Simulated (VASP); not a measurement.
VASP runs on Ni (fcc) share one base input (PBE GGA, plane waves, VASP's PBE PAW potentials (set 64)) and change the settings named in each case.

POSCAR:
```
Ni
1
    0.0000000000     1.7554010000     1.7979990000
    1.7951370000     0.0000000000     1.7979990000
    1.7951370000     1.7554010000     0.0000000000
Ni
1
Direct
  0.0000000000   0.0000000000   0.0000000000
```

### KPOINTS
```
K-points
0
Gamma
  16 16 16
```

### INCAR
```
ALGO = Normal
EDIFF = 1E-6
ENCUT = 400
GGA = PE
ISIF = 2
ISMEAR = 1
ISPIN = 2
LASPH = T
LCHARG = F
LMAXMIX = 4
LORBIT = 10
LREAL = F
LWAVE = F
MAGMOM = 0.8
NELM = 100
PREC = Accurate
SIGMA = 0.1
SYSTEM = Ni
```

POTCAR, in this order: Ni (PBE.64 set). Program: vasp_std.

```csv
change,P (GPa),electronic steps
base run,-8.02,12
ALGO = Fast,-7.89,13
ALGO = VeryFast,-7.99,20
ALGO = All,-7.91,18
ALGO = Damped,-8.03,24
ALGO = Conjugate,-7.91,18
```

The crystal is fcc Ni with its lattice strained to orthorhombic symmetry (Fmmm), and the cell was not relaxed. All six runs end at the same energy, -5.45938 eV, so the spread in pressure is what self-consistency at EDIFF = 1E-6 leaves unconverged, not a physical difference.
